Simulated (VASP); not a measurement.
# Sn4HS8Cl in VASP: notebook, part 2 of 2

VASP 6.6.1.

## 3. Single point, PBE+D3(BJ)

INCAR reads:

```
SYSTEM = Sn4HS8Cl
ALGO = Fast
EDIFF = 1E-7
ENCUT = 520
GGA = PE
ISIF = 2
ISMEAR = 0
IVDW = 12
LASPH = .True.
LCHARG = .False.
LREAL = .False.
LWAVE = .False.
NBANDS = 69
NELM = 100
PREC = Accurate
SIGMA = 0.05
```

KPOINTS reads:

```
k-points
0
Gamma
  2 2 1
  0 0 0
```

POSCAR reads:

```
Sn4HS8Cl
1.0
    7.4000000000      0.0000000000      0.0000000000
   -3.7000000000      6.4085880000      0.0000000000
    0.0000000000      0.0000000000     15.9000000000
Sn S Cl H
4 8 1 1
Direct
   -0.0060870290      0.0028605365      0.1532749686
   -0.0061740000      0.5013544325      0.1532428302
    0.4932794463      0.0014956493      0.1539242767
    0.4904307903      0.5002256347      0.1526361635
    0.3262678031      0.1687315521      0.2458167296
    0.1583852237      0.3342377447      0.0600538994
    0.3270954868      0.6671769195      0.2456059119
    0.1600285006      0.8350310552      0.0613462264
    0.8271134361      0.1688549802      0.2459242767
    0.6598275559      0.3352872739      0.0613689308
    0.8262196951      0.6682120929      0.2452174214
    0.6605373863      0.8350396374      0.0613057862
    0.1028151345      0.7492959448      0.4442435220
   -0.0224278252      0.7112029982      0.3808192453
```

Potentials or basis: VASP PAW PBE potentials, release 64 (Sn_d, S, Cl, H).

The run is started by

```bash
cat potpaw_PBE.64/Sn_d/POTCAR potpaw_PBE.64/S/POTCAR potpaw_PBE.64/Cl/POTCAR potpaw_PBE.64/H/POTCAR > POTCAR
mpirun -np 1 vasp_std > vasp.out
```

Wall time 4.4 min (1 thread of AMD EPYC 9R45 (Zen 5), shared host); peak memory 0.82 GiB.

It converged, with:

```yaml
Free_energy: -61.6236 eV
Largest_force: 0.119 eV/Å
Band_gap_on_the_k_mesh: 1.64 eV, indirect (least direct gap 1.71 eV)
Dispersion_energy_per_atom: -0.208 eV
```

Forces on the atoms (eV/Å):
```
Sn   0.000 -0.002 -0.001
Sn   0.001 -0.001  0.000
Sn   0.000 -0.001  0.004
Sn   0.001 -0.001 -0.003
S    0.001 -0.001 -0.006
S    0.001 -0.001  0.005
S    0.002 -0.001 -0.008
S    0.000 -0.001  0.005
S    0.001 -0.001 -0.005
S    0.001 -0.001  0.005
S   -0.001 -0.001 -0.007
S    0.001 -0.001  0.005
Cl  -0.078 -0.014 -0.089
H    0.069  0.026  0.093
```

Levels at points of the mesh, in eV from the valence-band top:
```tsv
k point	band 53	band 54	band 55	band 56	band 57	band 58	band 59	band 60
(0.00, 0.00, 0.00)	-0.19	-0.17	-0.07	-0.06	1.64	1.65	1.66	2.41
(0.50, 0.00, 0.00)	-0.22	-0.14	-0.02	0.00	2.60	2.61	2.76	2.77
(0.00, 0.50, 0.00)	-0.19	-0.18	-0.02	0.00	2.60	2.62	2.76	2.77
(0.50, 0.50, 0.00)	-0.22	-0.17	-0.02	0.00	2.60	2.62	2.77	2.77
```

Caveat: the k mesh is coarse (spacing up to 0.49 Å⁻¹), so the values aren't converged; spin-orbit coupling is left out, which moves the levels of the heavy elements.

## 4. Single point, PBE+D3(BJ)

INCAR reads:

```
PREC = Accurate
ENCUT = 520
EDIFF = 1E-6
ISMEAR = 0
SIGMA = 0.05
LREAL = False
LASPH = True
NELM = 100
ALGO = Fast
ISIF = 2
LWAVE = False
LCHARG = False
GGA = PE
IVDW = 12
NBANDS = 69
```

KPOINTS reads:

```
regular mesh
0
Gamma
  2 2 1
```

POSCAR reads:

```
Sn4HS8Cl
1.0
    7.4000000000      0.0000000000      0.0000000000
   -3.7000000000      6.4085880000      0.0000000000
    0.0000000000      0.0000000000     15.9000000000
Sn S Cl H
4 8 1 1
Direct
    0.0006534569      0.0030079949      0.1528133333
    0.0009306624      0.5014391626      0.1527942767
    0.5002150672      0.0025277019      0.1533928302
    0.4977193741      0.5010336130      0.1523947799
    0.3338716950      0.1700212278      0.2451872956
    0.1658678960      0.3349282244      0.0597094340
    0.3330166753      0.6683384858      0.2454316352
    0.1666337491      0.8353656063      0.0609011321
    0.8340223852      0.1688382839      0.2454664151
    0.6675533456      0.3363823669      0.0608767296
    0.8329229235      0.6682844957      0.2447725157
    0.6666189567      0.8352103459      0.0609289308
    0.0477258591      0.9068598262      0.4479403145
   -0.0504401714      0.7967691167      0.3821704403
```

The run is started by

```bash
cat potpaw_PBE.64/Sn_d/POTCAR potpaw_PBE.64/S/POTCAR potpaw_PBE.64/Cl/POTCAR potpaw_PBE.64/H/POTCAR > POTCAR
mpirun -np 1 vasp_std > vasp.out
```

It took 4.1 min on 1 thread of AMD EPYC 9R45 (Zen 5), shared host; peak memory 0.8 GiB.

It converged, with:

| Quantity | Value |
| --- | --- |
| Free energy | -61.6208 eV |
| Largest force | 0.109 eV/Å |
| Band gap on the k mesh | 1.64 eV, indirect (least direct gap 1.71 eV) |
| Dispersion energy per atom | -0.208 eV |

Forces on the atoms (eV/Å):
```
Sn  -0.001  0.001  0.003
Sn  -0.001 -0.002 -0.001
Sn   0.000  0.002  0.003
Sn  -0.002 -0.003 -0.005
S    0.000  0.000 -0.002
S    0.001  0.000  0.007
S    0.001  0.000 -0.007
S    0.001  0.002  0.006
S    0.001  0.000 -0.004
S    0.000  0.000  0.001
S    0.001 -0.003 -0.009
S    0.000 -0.001  0.006
Cl  -0.028 -0.057 -0.086
H    0.026  0.059  0.088
```

Levels at points of the mesh, in eV from the valence-band top:
| k point | band 53 | band 54 | band 55 | band 56 | band 57 | band 58 | band 59 | band 60 |
| --- | --- | --- | --- | --- | --- | --- | --- | --- |
| (0.00, 0.00, 0.00) | -0.19 | -0.17 | -0.07 | -0.07 | 1.64 | 1.64 | 1.65 | 2.41 |
| (0.50, 0.00, 0.00) | -0.22 | -0.15 | -0.02 | 0.00 | 2.60 | 2.61 | 2.76 | 2.77 |
| (0.00, 0.50, 0.00) | -0.23 | -0.17 | -0.02 | 0.00 | 2.60 | 2.61 | 2.77 | 2.77 |
| (0.50, 0.50, 0.00) | -0.20 | -0.18 | -0.02 | 0.00 | 2.60 | 2.62 | 2.76 | 2.77 |

Caveat: the k mesh is coarse (spacing up to 0.49 Å⁻¹), so the values aren't converged; spin-orbit coupling is left out, which moves the levels of the heavy elements.

## 5. Single point, PBE+D3(BJ)

INCAR reads:

```
SYSTEM = Sn4HS8Cl
PREC = Accurate
ENCUT = 520
EDIFF = 1E-7
ISMEAR = 0
SIGMA = 0.05
LREAL = .False.
LASPH = .True.
NELM = 100
ALGO = Fast
ISIF = 2
LWAVE = .False.
LCHARG = .True.
GGA = PE
IVDW = 12
LELF = .True.
LVHAR = .True.
NBANDS = 69
```

KPOINTS reads:

```
Automatic mesh
0
Gamma
  2 2 1
  0 0 0
```

POSCAR reads:

```
Sn4HS8Cl
1.0
    7.4000000000      0.0000000000      0.0000000000
   -3.7000000000      6.4085880000      0.0000000000
    0.0000000000      0.0000000000     15.9000000000
Sn S Cl H
4 8 1 1
Direct
    0.0068220321      0.0020789291      0.1517584906
    0.0072901990      0.5023501277      0.1525075472
    0.5061840594      0.0018267675      0.1524588050
    0.5062293253      0.5016602721      0.1523484906
    0.3400035993      0.1687061175      0.2444667296
    0.1731007008      0.3356257260      0.0598454088
    0.3395059415      0.6684062074      0.2449095597
    0.1730583282      0.8348882780      0.0598524528
    0.8395615670      0.1675117826      0.2447337107
    0.6746360420      0.3358315435      0.0603145283
    0.8394355180      0.6690877928      0.2447472956
    0.6727202326      0.8349923571      0.0599816352
    0.0221188832      1.0094566853      0.4502252201
   -0.1033547670      0.9465837092      0.3866303774
```

Potentials or basis: VASP PAW PBE potentials, release 64 (Sn_d, S, Cl, H).

The run is started by

```bash
cat potpaw_PBE.64/Sn_d/POTCAR potpaw_PBE.64/S/POTCAR potpaw_PBE.64/Cl/POTCAR potpaw_PBE.64/H/POTCAR > POTCAR
mpirun -np 1 vasp_std > vasp.out
```

OUTCAR:

```text
SYSTEM = Sn4HS8Cl
   PREC = Accurate
   ENCUT = 520
   EDIFF = 1E-7
   ISMEAR = 0
   LREAL = .False.
   LASPH = .True.
   NELM = 100
   ISIF = 2
   GGA = PE
   IVDW = 12
 IVDW          = 12

 ion  position               nearest neighbor table
   1  0.007  0.002  0.152-   8 2.59   6 2.59  12 2.59   9 2.59   5 2.59  11 2.60   3 3.70   4 3.70
                             2 3.70   2 3.70   4 3.70   3 3.70
   2  0.007  0.502  0.153-   7 2.59  10 2.59   8 2.59   6 2.59  11 2.60   9 2.60   3 3.69   4 3.69
                             1 3.70   1 3.70   4 3.71   3 3.71
   3  0.506  0.002  0.152-   5 2.59   9 2.59   8 2.59  12 2.59   7 2.59  10 2.59   2 3.69   1 3.70
                             4 3.70   4 3.70   1 3.70   2 3.71
   4  0.506  0.502  0.152-   5 2.59  11 2.59  12 2.59   6 2.59  10 2.59   7 2.59   2 3.69   1 3.70
                             3 3.70   3 3.70   1 3.70   2 3.71
   5  0.340  0.169  0.244-   3 2.59   4 2.59   1 2.59
   6  0.173  0.336  0.060-   1 2.59   2 2.59   4 2.59
   7  0.340  0.668  0.245-   2 2.59   3 2.59   4 2.59
   8  0.173  0.835  0.060-   1 2.59   2 2.59   3 2.59
   9  0.840  0.168  0.245-   3 2.59   1 2.59   2 2.60
  10  0.675  0.336  0.060-   2 2.59   3 2.59   4 2.59
[... 494 lines left out ...]
  Direction    XX          YY          ZZ          XY          YZ          ZX
  --------------------------------------------------------------------------------------
  -------------------------------------------------------------------------------------
  Total      -1.68133    -1.71157    -0.34843     0.02289    -0.03426    -0.06973
  in kB      -3.57251    -3.63675    -0.74035     0.04864    -0.07279    -0.14816
  external pressure =       -2.65 kB  Pullay stress =        0.00 kB

 VOLUME and BASIS-vectors are now :
 -----------------------------------------------------------------------------
  energy-cutoff  :      520.00
  volume of cell :      754.03
      direct lattice vectors                 reciprocal lattice vectors
     7.400000000  0.000000000  0.000000000     0.135135135  0.078020307  0.000000000
    -3.700000000  6.408588000  0.000000000     0.000000000  0.156040613  0.000000000
     0.000000000  0.000000000 15.900000000     0.000000000  0.000000000  0.062893082

 POSITION                                       TOTAL-FORCE (eV/Angst)
 -----------------------------------------------------------------------------------
      0.04279      0.01332      2.41296         0.000448     -0.001571      0.004627
     -1.80475      3.21936      2.42487         0.002560     -0.001643     -0.001692
      3.73900      0.01171      2.42409         0.001365     -0.000339     -0.003974
      1.88995      3.21493      2.42234        -0.000078      0.000099      0.001837
      1.89181      1.08117      3.88702         0.000928      0.000310     -0.005600
      0.03913      2.15089      0.95154         0.000196     -0.002219      0.004202
      0.03924      4.28354      3.89406        -0.000925     -0.001757     -0.004454
     -1.80845      5.35045      0.95165         0.001085      0.000109      0.005770
      5.59296      1.07351      3.89127        -0.003409      0.002810     -0.004264
      3.74973      2.15221      0.95900        -0.000739      0.001915      0.004676
      3.73620      4.28791      3.89148        -0.001027      0.001472     -0.008096
      1.88866      5.35112      0.95371        -0.001041      0.000665      0.004781
      0.12869      0.06060      7.15858        -0.066746     -0.038554     -0.096312
      3.13282      6.06626      6.14742         0.067383      0.038704      0.098500
 -----------------------------------------------------------------------------------
    total drift:                               -0.000602      0.000323      0.000040

  FREE ENERGIE OF THE ION-ELECTRON SYSTEM (eV)
  ---------------------------------------------------
  free  energy   TOTEN  =       -61.5870672258 eV

  energy  without entropy=      -61.5870672258  energy(sigma->0) =      -61.58706723
```

It took 4.5 min on 1 thread of AMD EPYC 9R45 (Zen 5), shared host; peak memory 0.84 GiB.

What came out:

* Free energy: -61.5871 eV
* Largest force: 0.125 eV/Å
* Band gap on the k mesh: 1.61 eV, indirect (least direct gap 1.67 eV)
* Dispersion energy per atom: -0.207 eV

Forces on the atoms (eV/Å):
```
Sn   0.000 -0.002  0.005
Sn   0.003 -0.002 -0.002
Sn   0.001  0.000 -0.004
Sn   0.000  0.000  0.002
S    0.001  0.000 -0.006
S    0.000 -0.002  0.004
S   -0.001 -0.002 -0.004
S    0.001  0.000  0.006
S   -0.003  0.003 -0.004
S   -0.001  0.002  0.005
S   -0.001  0.001 -0.008
S   -0.001  0.001  0.005
Cl  -0.067 -0.039 -0.096
H    0.067  0.039  0.099
```

Caveat: the k mesh is coarse (spacing up to 0.49 Å⁻¹), so the values aren't converged; spin-orbit coupling is left out, which moves the levels of the heavy elements.
